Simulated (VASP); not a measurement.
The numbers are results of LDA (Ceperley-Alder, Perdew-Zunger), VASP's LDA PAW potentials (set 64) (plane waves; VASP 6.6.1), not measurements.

The input files of a VASP run:

KPOINTS:
```
Automatic mesh
0
Gamma
9 9 9
0 0 0
```

**INCAR**
```
LREAL=.FALSE.   ! projection in real space or not
SIGMA=0.1   ! width (eV)
EDIFF=1E-6   ! SCF stop (eV)
ENCUT=400
ISIF=3
LASPH=.TRUE.
NSW=60   ! most ionic steps
PREC=Accurate
ISMEAR=1   ! Methfessel-Paxton
SYSTEM=Cu2Se
ALGO=Normal   ! blocked Davidson
LCHARG=.FALSE.
NELM=100   ! most electronic steps
LMAXMIX=4   ! l cut-off of mixed one-centre charges
EDIFFG=-0.02   ! ionic stop
LWAVE=.FALSE.
IBRION=2
```

File POSCAR:
```
Cu2Se
1.0
  0.0000000000   2.8125172635   2.8125172635
  2.8125172635   0.0000000000   2.8125172635
  2.8125172635   2.8125172635   0.0000000000
Cu Se
2 1
Direct
  0.5000000000   0.5000000000   0.5000000000
  0.2500000000   0.2500000000   0.2500000000
  0.0000000000   0.0000000000   0.0000000000
```

POTCAR, in this order: Cu Se (LDA.64 set). Program: vasp_std.

**Question.** Predict the energy per atom (σ→0), band gap (on the k-mesh).

**Answer.** 
```yaml
energy per atom (σ→0): -4.490 eV/atom
band gap (on the k-mesh): none (metal, semimetal or under 0.01 eV)
```

OSZICAR:
```
...
DAV:   9    -0.134766800854E+02    0.60669E-02   -0.60962E-02  1946   0.109E+01    0.664E-01
DAV:  10    -0.134694486789E+02    0.72314E-02   -0.21888E-02  1846   0.625E+00    0.149E-01
DAV:  11    -0.134694364003E+02    0.12279E-04   -0.33836E-03  1932   0.989E-01    0.406E-02
DAV:  12    -0.134694565003E+02   -0.20100E-04   -0.19628E-04  1870   0.222E-01    0.285E-02
DAV:  13    -0.134694463527E+02    0.10148E-04   -0.16253E-05  1834   0.143E-01    0.195E-02
DAV:  14    -0.134694434569E+02    0.28958E-05   -0.12741E-05  2024   0.119E-01    0.306E-03
DAV:  15    -0.134694435000E+02   -0.43121E-07   -0.12205E-06   766   0.166E-02
   1 F= -.13469443E+02 E0= -.13469404E+02  d E =-.134694E+02
```

The structure comes from a computed database's Cu2Se entry (F-43m); how it stands against other phases isn't given here. It was relaxed first, which changed the volume by -8 %. The start is the result of an earlier pass.
